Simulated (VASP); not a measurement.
KCaF₃ (space group Pm-3m): the band gap from VASP (plane waves, PAW) at several levels of theory. Gaps are without spin-orbit coupling. Each level names its cell: its own relaxed one, PBE's, or the starting one. A gap is the smallest over the k-mesh and a band path; hybrids may have named points in place of the path, and GW has the mesh alone.

| level | band gap (eV) |
|---|---|
| PBEsol (own cell) | 6.22 |
| r2SCAN (own cell) | 7.10 |

The cell of the PBEsol (own cell) run:

```
CELL_PARAMETERS angstrom
      4.41455     0.00000     0.00000
      0.00000     4.41455     0.00000
      0.00000     0.00000     4.41455
ATOMIC_POSITIONS crystal
  K  0.50000 0.50000 0.50000
  Ca 0.00000 0.00000 0.00000
  F  0.00000 0.50000 0.00000
  F  0.50000 0.00000 0.00000
  F  0.00000 0.00000 0.50000
```

Only levels that ran to the end are used. Left out are those held back, those with too coarse a band path, GW runs whose mesh misses a band edge, hybrids' fits of cells that aren't cubic and levels without matching references; a question may draw on a part of the rest.

The structure comes from a computed database's KCaF3 entry (Pm-3m); the cubic symmetry was held in both runs. PBEsol gives this cell imaginary phonon modes at Γ (about 50i cm⁻¹), so it is a saddle and not a minimum, and the gaps are those of the ideal cubic perovskite, not of a distorted, lower-energy structure.
